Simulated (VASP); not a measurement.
# CrSBr (Pmmn): band edges, masses and strain, part 3 of 9

Wanted: where the band edges of CrSBr lie, how heavy the carriers are and how strain moves the gap. The start is a computed cell from the Materials Project.

VASP 6.6.1; LDA, spin-polarised from a ferromagnetic start; plane waves and PAW (Cr_pv, S, Br).

Still holding for the runs below: The magnetic state follows from one typed start and may not be the lowest.

So far, least gap on mesh and path (eV): step 3 (bands on a dense mesh) 0.120.

### Step 4. Bands on the mesh of the strain series

The unstrained gap is taken on the mesh of the strained cells, so that mesh errors cancel.

INCAR reads:

```
SYSTEM = CrSBr
PREC = Accurate
ENCUT = 400
EDIFF = 1E-06
NELM = 100
ISMEAR = 0
SIGMA = 0.02
LREAL = .FALSE.
ALGO = Normal
GGA = CA
NBANDS = 44
ISPIN = 2
MAGMOM = 3 3 0 0 0 0
LMAXMIX = 4
LORBIT = 11
LWAVE = .FALSE.
LCHARG = .FALSE.
KPAR = 4
ISIF = 2
```

POSCAR reads:

```
CrSBr
1.0
    3.5404560000      0.0000000000      0.0000000000
    0.0000000000      4.7554720000      0.0000000000
    0.0000000000      0.0000000000      8.3940420000
Cr S Br
2 2 2
Direct
    0.5000000000      0.0000000000      0.8832352131
    0.0000000000      0.5000000000      0.1167647869
    0.5000000000      0.5000000000      0.9335756368
    0.0000000000      0.0000000000      0.0664243632
    0.0000000000      0.0000000000      0.6762294748
    0.5000000000      0.5000000000      0.3237705252
```

KPOINTS reads:

```
Automatic mesh
0
Gamma
8 6 4
0 0 0
```

KPOINTS_OPT reads:

```
Line mode
16
Line-mode
Reciprocal
  0.00000000   0.00000000   0.00000000 GAMMA
  0.50000000   0.00000000   0.00000000 X

  0.50000000   0.00000000   0.00000000 X
  0.50000000   0.50000000   0.00000000 S

  0.50000000   0.50000000   0.00000000 S
  0.00000000   0.50000000   0.00000000 Y

  0.00000000   0.50000000   0.00000000 Y
  0.00000000   0.00000000   0.00000000 GAMMA

  0.00000000   0.00000000   0.00000000 GAMMA
  0.00000000   0.00000000   0.50000000 Z

  0.00000000   0.00000000   0.50000000 Z
  0.50000000   0.00000000   0.50000000 U

  0.50000000   0.00000000   0.50000000 U
  0.50000000   0.50000000   0.50000000 R

  0.50000000   0.50000000   0.50000000 R
  0.00000000   0.50000000   0.50000000 T

  0.00000000   0.50000000   0.50000000 T
  0.00000000   0.00000000   0.50000000 Z

  0.00000000   0.50000000   0.00000000 Y
  0.00000000   0.50000000   0.50000000 T

  0.50000000   0.00000000   0.50000000 U
  0.50000000   0.00000000   0.00000000 X

  0.50000000   0.50000000   0.00000000 S
  0.50000000   0.50000000   0.50000000 R
```

PAW data sets: Cr_pv, S and Br (LDA family, release 64).

Command:

```bash
mpirun -np 4 vasp_std
```

The log of the run:

```text
[... set-up lines as in an earlier step ...]
 entering main loop
       N       E                     dE             d eps       ncg     rms          rms(c)
DAV:   1     0.394925355174E+03    0.39493E+03   -0.21378E+04 11504   0.869E+02
DAV:   2    -0.101271960294E+02   -0.40505E+03   -0.38016E+03 11468   0.264E+02
DAV:   3    -0.414967619495E+02   -0.31370E+02   -0.30892E+02 12572   0.792E+01
DAV:   4    -0.421117790820E+02   -0.61502E+00   -0.61300E+00 12568   0.113E+01
DAV:   5    -0.421335462800E+02   -0.21767E-01   -0.21710E-01 16664   0.181E+00    0.186E+01
DAV:   6    -0.407061386026E+02    0.14274E+01   -0.21709E+01 12596   0.384E+01    0.181E+01
DAV:   7    -0.386107833459E+02    0.20954E+01   -0.12979E+01 12508   0.330E+01    0.745E+00
DAV:   8    -0.384795941521E+02    0.13119E+00   -0.96173E-01 13120   0.526E+00    0.314E+00
DAV:   9    -0.384728776984E+02    0.67165E-02   -0.13937E-01 14020   0.261E+00    0.124E+00
DAV:  10    -0.384631284508E+02    0.97492E-02   -0.48317E-02 12276   0.178E+00    0.449E-01
DAV:  11    -0.384630795445E+02    0.48906E-04   -0.30208E-03 12640   0.249E-01    0.210E-01
DAV:  12    -0.384631130132E+02   -0.33469E-04   -0.33769E-04 13216   0.825E-02    0.118E-01
DAV:  13    -0.384631042122E+02    0.88010E-05   -0.43872E-05 12836   0.400E-02    0.479E-02
DAV:  14    -0.384631008689E+02    0.33433E-05   -0.19242E-05 12736   0.191E-02    0.167E-02
DAV:  15    -0.384631015577E+02   -0.68879E-06   -0.38750E-06 11456   0.795E-03
   1 F= -.38463102E+02 E0= -.38463102E+02  d E =-.703865E-08  mag=     6.0000
 Start KPOINTS_OPT (optional k-point list driver)
k-point batch [1-60\192]
       N       E                     dE             ncg
DAV:   1    -0.804033193039E+04   -0.67144E+05    11600
DAV:   2    -0.315071824422E+05   -0.23467E+05    11764
DAV:   3    -0.332047206514E+05   -0.16975E+04    12644
DAV:   4    -0.332385893043E+05   -0.33869E+02    12964
DAV:   5    -0.332396034328E+05   -0.10141E+01    14260
DAV:   6    -0.332396172699E+05   -0.13837E-01    11988
DAV:   7    -0.332396175940E+05   -0.32408E-03    12624
DAV:   8    -0.332396176042E+05   -0.10193E-04    10408
DAV:   9    -0.332396176049E+05   -0.64019E-06     8860
[...]
k-point batch [181-192\192]
       N       E                     dE             ncg
DAV:   1     0.454793432647E+05   -0.20635E+05     2328
DAV:   2     0.409359018135E+05   -0.45434E+04     2360
DAV:   3     0.406153456277E+05   -0.32056E+03     2564
DAV:   4     0.406092581393E+05   -0.60875E+01     2568
DAV:   5     0.406090842352E+05   -0.17390E+00     2948
DAV:   6     0.406090823152E+05   -0.19200E-02     2392
DAV:   7     0.406090822731E+05   -0.42051E-04     2508
DAV:   8     0.406090822719E+05   -0.12290E-05     1964
DAV:   9     0.406090822718E+05   -0.12114E-06     1784
```

The job ended after 2.1 min (4 MPI ranks of Intel Xeon 6975P-C (Granite Rapids), shared host; peak memory 2.6 GiB).

OUTCAR, selected parts (step 4):

```text
 Found     60 irreducible k-points:

   k-points           NKPTS =     60   k-points in BZ     NKDIM =     60   number of bands    NBANDS=     44

   NELECT =      50.0000    total number of electrons

 E-fermi :   3.1392

 spin component 1
 k-point     1 :       0.0000    0.0000    0.0000
  band No.  band energies     occupation
    ...
     24       1.9646      1.00000
     25       2.0120      1.00000
     26       2.0736      1.00000
     27       2.6900      1.00000
     28       2.9248      1.00000
     29       3.3028      0.00000
     30       3.3685      0.00000
     31       4.8037      0.00000
     32       4.9545      0.00000
     33       6.9168      0.00000
    ...

 k-point     2 :       0.1250    0.0000    0.0000
  band No.  band energies     occupation
    ...
     24       2.0406      1.00000
     25       2.2593      1.00000
     26       2.2947      1.00000
     27       2.7003      1.00000
     28       2.8596      1.00000
     29       3.3276      0.00000
     30       3.3565      0.00000
     31       4.4339      0.00000
     32       4.6315      0.00000
     33       6.9200      0.00000
    ...

 k-point     3 :       0.2500    0.0000    0.0000
  band No.  band energies     occupation
    ...
     24       2.1275      1.00000
     25       2.3809      1.00000
     26       2.4081      1.00000
     27       2.6669      1.00000
     28       2.7361      1.00000
     29       3.2880      0.00000
     30       3.3177      0.00000
     31       4.3175      0.00000
     32       4.3410      0.00000
     33       6.9212      0.00000
    ...

 k-point     4 :       0.3750    0.0000    0.0000
  band No.  band energies     occupation
    ...
     24       2.1958      1.00000
     25       2.2388      1.00000
     26       2.3271      1.00000
     27       2.4507      1.00000
     28       2.7044      1.00000
     29       3.2363      0.00000
     30       3.2936      0.00000
     31       4.4364      0.00000
     32       4.6465      0.00000
     33       6.9192      0.00000
    ...

  Total       -3.4150690     -4.5431237     -1.0881974      0.0000000      0.0000000      0.0000000
  in kB      -38.7156091    -51.5040253    -12.3365668      0.0000000      0.0000000      0.0000000
  external PRESSURE =     -34.1854004 kB  Pullay stress =       0.0000000 kB

 POSITION                                       TOTAL-FORCE (eV/Angst)
 -----------------------------------------------------------------------------------
      1.77023      0.00000      7.41391         0.000000      0.000000      0.002237
      0.00000      2.37774      0.98013         0.000000      0.000000     -0.002237
      1.77023      2.37774      7.83647         0.000000      0.000000     -0.002717
      0.00000      0.00000      0.55757         0.000000      0.000000      0.002717
      0.00000      0.00000      5.67630         0.000000      0.000000     -0.003505
      1.77023      2.37774      2.71774         0.000000      0.000000      0.003505
 -----------------------------------------------------------------------------------
    total drift:                                0.000000     -0.000000      0.000000

  FREE ENERGIE OF THE ION-ELECTRON SYSTEM (eV)
  ---------------------------------------------------
  free  energy   TOTEN  =       -38.4631015577 eV

  energy  without entropy=      -38.4631015507  energy(sigma->0) =      -38.46310155

 total charge
# of ion       s       p       d       tot
------------------------------------------
    1        0.287   6.281   4.122  10.690
    2        0.287   6.281   4.122  10.690
    3        1.332   2.389   0.000   3.721
    4        1.332   2.389   0.000   3.721
    5        1.614   3.225   0.024   4.864
    6        1.614   3.225   0.024   4.864
--------------------------------------------------
tot          6.465  23.792   8.292  38.550

[... 9 parts as in an earlier step ...]

[... 9 further parts left out ...]
```

Numbers from this step:

```yaml
irreducible_k_points: 60
free_energy_toten: -38.46 eV
fermi_energy: 3.139 eV
pressure: -3.419 GPa
least_gap_on_mesh_and_path: 0.1200 eV
least_direct_gap_on_mesh_and_path: 0.1202 eV
```

Spin up. The electronic bands at the labelled points (eV, zero at the valence-band top; v1 is the highest filled band, c1 the lowest empty one):

| point | v4 | v3 | v2 | v1 | c1 | c2 | c3 | c4 |
| --- | --- | --- | --- | --- | --- | --- | --- | --- |
| Γ | -1.07 | -1.01 | -0.39 | -0.15 | 0.22 | 0.29 | 1.72 | 1.88 |
| 0.47 of the way | -0.69 | -0.68 | -0.38 | -0.35 | 0.22 | 0.24 | 1.23 | 1.25 |
| X | -0.95 | -0.95 | -0.52 | -0.52 | 0.18 | 0.18 | 1.62 | 1.62 |
| 0.53 of the way | -0.91 | -0.91 | -0.63 | -0.63 | 1.42 | 1.42 | 1.71 | 1.71 |
| S | -0.91 | -0.91 | -0.56 | -0.56 | 1.78 | 1.78 | 2.26 | 2.26 |
| 0.47 of the way | -0.67 | -0.67 | -0.52 | -0.52 | 1.37 | 1.37 | 2.32 | 2.32 |
| Y | -0.71 | -0.71 | -0.44 | -0.44 | 2.02 | 2.02 | 2.17 | 2.17 |
| 0.53 of the way | -0.86 | -0.82 | -0.67 | -0.62 | 1.07 | 1.74 | 1.82 | 1.97 |
| Γ | -1.07 | -1.01 | -0.39 | -0.15 | 0.22 | 0.29 | 1.72 | 1.88 |
| 0.53 of the way | -1.07 | -1.05 | -0.49 | -0.06 | 0.15 | 0.36 | 1.76 | 1.86 |
| Z | -1.07 | -1.07 | -0.55 | 0.00 | 0.12 | 0.39 | 1.81 | 1.83 |
| 0.53 of the way | -0.75 | -0.51 | -0.44 | -0.37 | 0.19 | 0.28 | 0.91 | 1.26 |
| U | -0.95 | -0.95 | -0.50 | -0.50 | 0.19 | 0.19 | 1.61 | 1.61 |
| 0.47 of the way | -0.92 | -0.92 | -0.65 | -0.65 | 1.19 | 1.19 | 1.69 | 1.69 |
| R | -0.91 | -0.91 | -0.60 | -0.60 | 1.69 | 1.69 | 2.19 | 2.19 |
| 0.47 of the way | -0.62 | -0.62 | -0.45 | -0.45 | 1.40 | 1.40 | 2.35 | 2.35 |
| T | -0.71 | -0.71 | -0.52 | -0.52 | 2.01 | 2.01 | 2.09 | 2.09 |
| 0.53 of the way | -0.85 | -0.81 | -0.72 | -0.63 | 0.99 | 1.87 | 1.90 | 1.93 |
| Z | -1.07 | -1.07 | -0.55 | 0.00 | 0.12 | 0.39 | 1.81 | 1.83 |
| jump to Y | -0.71 | -0.71 | -0.44 | -0.44 | 2.02 | 2.02 | 2.17 | 2.17 |
| 0.53 of the way | -0.71 | -0.71 | -0.48 | -0.48 | 2.02 | 2.02 | 2.13 | 2.13 |
| T | -0.71 | -0.71 | -0.52 | -0.52 | 2.01 | 2.01 | 2.09 | 2.09 |
| jump to U | -0.95 | -0.95 | -0.50 | -0.50 | 0.19 | 0.19 | 1.61 | 1.61 |
| 0.47 of the way | -0.95 | -0.95 | -0.51 | -0.51 | 0.19 | 0.19 | 1.61 | 1.61 |
| X | -0.95 | -0.95 | -0.52 | -0.52 | 0.18 | 0.18 | 1.62 | 1.62 |
| jump to S | -0.91 | -0.91 | -0.56 | -0.56 | 1.78 | 1.78 | 2.26 | 2.26 |

Of the projections kept (Cr, S, Br), the largest for each band there; the rest of the weight can lie on other orbitals:

| point | v4 | v3 | v2 | v1 | c1 | c2 | c3 | c4 |
| --- | --- | --- | --- | --- | --- | --- | --- | --- |
| Γ | Cr 1.00 | Cr 0.67 | Cr 0.59 | Cr 0.75 | Cr 0.85 | Cr 0.79 | Cr 0.62 | Cr 0.58 |
| X | Cr 0.99 | Cr 0.99 | Cr 0.73 | Cr 0.73 | Cr 0.87 | Cr 0.87 | Cr 0.70 | Cr 0.70 |
| S | Cr 0.99 | Cr 0.99 | Cr 0.86 | Cr 0.86 | Cr 0.68 | Cr 0.68 | Cr 0.63 | Cr 0.63 |
| Y | Cr 0.81 | Cr 0.81 | Cr 0.84 | Cr 0.84 | Cr 0.61 | Cr 0.61 | Cr 0.65 | Cr 0.65 |
| Γ | Cr 1.00 | Cr 0.67 | Cr 0.59 | Cr 0.75 | Cr 0.85 | Cr 0.79 | Cr 0.62 | Cr 0.58 |
| Z | Cr 0.79 | Cr 1.00 | Cr 0.66 | Cr 0.70 | Cr 0.91 | Cr 0.77 | Cr 0.61 | Cr 0.58 |

Spin down. Electronic bands along the path, in eV, zero at the valence-band top; v1 is the highest filled band, c1 the lowest empty one:

| point | v4 | v3 | v2 | v1 | c1 | c2 | c3 | c4 |
| --- | --- | --- | --- | --- | --- | --- | --- | --- |
| Γ | -2.41 | -1.40 | -0.97 | -0.84 | 0.57 | 0.67 | 0.80 | 1.50 |
| 0.47 of the way | -2.51 | -2.30 | -1.91 | -1.55 | 1.01 | 1.30 | 1.31 | 1.45 |
| X | -2.35 | -2.35 | -2.11 | -2.11 | 0.91 | 0.91 | 1.38 | 1.38 |
| 0.53 of the way | -2.46 | -2.46 | -2.10 | -2.10 | 0.73 | 0.73 | 1.57 | 1.57 |
| S | -2.77 | -2.77 | -2.18 | -2.18 | 1.15 | 1.15 | 1.58 | 1.58 |
| 0.47 of the way | -2.33 | -2.33 | -2.06 | -2.06 | 1.20 | 1.20 | 1.45 | 1.45 |
| Y | -2.07 | -2.07 | -1.80 | -1.80 | 0.72 | 0.72 | 1.47 | 1.47 |
| 0.53 of the way | -2.34 | -1.96 | -1.45 | -1.45 | 0.78 | 0.85 | 1.05 | 1.35 |
| Γ | -2.41 | -1.40 | -0.97 | -0.84 | 0.57 | 0.67 | 0.80 | 1.50 |
| 0.53 of the way | -2.36 | -1.70 | -1.00 | -0.88 | 0.57 | 0.69 | 0.80 | 1.50 |
| Z | -2.32 | -2.04 | -1.02 | -0.91 | 0.57 | 0.71 | 0.79 | 1.50 |
| 0.53 of the way | -2.24 | -2.21 | -2.14 | -1.69 | 0.97 | 1.24 | 1.29 | 1.43 |
| U | -2.34 | -2.34 | -2.12 | -2.12 | 0.94 | 0.94 | 1.40 | 1.40 |
| 0.47 of the way | -2.44 | -2.44 | -2.01 | -2.01 | 0.67 | 0.67 | 1.56 | 1.56 |
| R | -2.87 | -2.87 | -2.10 | -2.10 | 1.12 | 1.12 | 1.56 | 1.56 |
| 0.47 of the way | -2.54 | -2.54 | -1.91 | -1.91 | 1.20 | 1.20 | 1.60 | 1.60 |
| T | -2.06 | -2.06 | -1.33 | -1.33 | 0.72 | 0.72 | 1.47 | 1.47 |
| 0.53 of the way | -2.28 | -1.76 | -1.49 | -1.42 | 0.81 | 0.86 | 1.04 | 1.37 |
| Z | -2.32 | -2.04 | -1.02 | -0.91 | 0.57 | 0.71 | 0.79 | 1.50 |
| jump to Y | -2.07 | -2.07 | -1.80 | -1.80 | 0.72 | 0.72 | 1.47 | 1.47 |
| 0.53 of the way | -2.06 | -2.06 | -1.51 | -1.51 | 0.72 | 0.72 | 1.47 | 1.47 |
| T | -2.06 | -2.06 | -1.33 | -1.33 | 0.72 | 0.72 | 1.47 | 1.47 |
| jump to U | -2.34 | -2.34 | -2.12 | -2.12 | 0.94 | 0.94 | 1.40 | 1.40 |
| 0.47 of the way | -2.34 | -2.34 | -2.12 | -2.12 | 0.92 | 0.92 | 1.39 | 1.39 |
| X | -2.35 | -2.35 | -2.11 | -2.11 | 0.91 | 0.91 | 1.38 | 1.38 |
| jump to S | -2.77 | -2.77 | -2.18 | -2.18 | 1.15 | 1.15 | 1.58 | 1.58 |

Of the projections kept (Cr, S, Br), the largest for each band there; the rest of the weight can lie on other orbitals:

| point | v4 | v3 | v2 | v1 | c1 | c2 | c3 | c4 |
| --- | --- | --- | --- | --- | --- | --- | --- | --- |
| Γ | Br 0.76 | Br 0.59 | S 0.52 | S 0.76 | Cr 1.00 | Cr 0.90 | Cr 0.98 | Cr 1.00 |
| X | S 0.65 | S 0.65 | Br 0.85 | Br 0.85 | Cr 0.88 | Cr 0.88 | Cr 0.97 | Cr 0.97 |
| S | Cr 0.33 | Cr 0.33 | Br 0.69 | Br 0.69 | Cr 0.96 | Cr 0.96 | Cr 0.97 | Cr 0.97 |
| Y | Br 0.63 | Br 0.63 | Br 0.47 | Br 0.47 | Cr 0.93 | Cr 0.93 | Cr 0.95 | Cr 0.95 |
| Γ | Br 0.76 | Br 0.59 | S 0.52 | S 0.76 | Cr 1.00 | Cr 0.90 | Cr 0.98 | Cr 1.00 |
| Z | Br 0.76 | Br 0.51 | S 0.53 | S 0.80 | Cr 1.00 | Cr 0.91 | Cr 0.98 | Cr 1.00 |

The value for the least gap on mesh and path stays at 0.120 eV, as in step 3 (changed since: k-mesh 8×6×4 and points per path segment 16).

(Continued in part 4 of 9.)

[Lines on the potential files, build, host, timing and source positions are cut from VASP's logs without a mark.]

[Logs are printed without paths, hosts, clocks, repeated set-up lines and the standing remarks that a program may print on its own settings, such as how far it seeks lower states.]

[Hosts, paths, dates, database ids (printed as entryN), source tags and the programs' standing remarks are cut or masked in the printed files.]

[In band tables of VASP the shares of atoms and orbitals are scaled to a sum of 1 inside the atoms' spheres.]

[Gaps and slopes under strain along one axis are those of the sampled path and mesh points; where strain splits equal valleys, another of them can be the edge.]
